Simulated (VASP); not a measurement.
Level of theory: PBE GGA, VASP's PBE PAW potentials (set 64) (plane waves; VASP 6.6.1).

Gaps are without spin-orbit coupling.

Problem. Order these relaxed crystals by band gap, smallest first: ZnF2, P4_2/mnm (136); MgH2, P4_2/mnm (136); PbTe, Fm-3m (225); BN, P6_3/mmc (194).

Solution. PbTe, Fm-3m (225) (0.83 eV), ZnF2, P4_2/mnm (136) (3.43 eV), MgH2, P4_2/mnm (136) (3.73 eV), BN, P6_3/mmc (194) (4.47 eV)
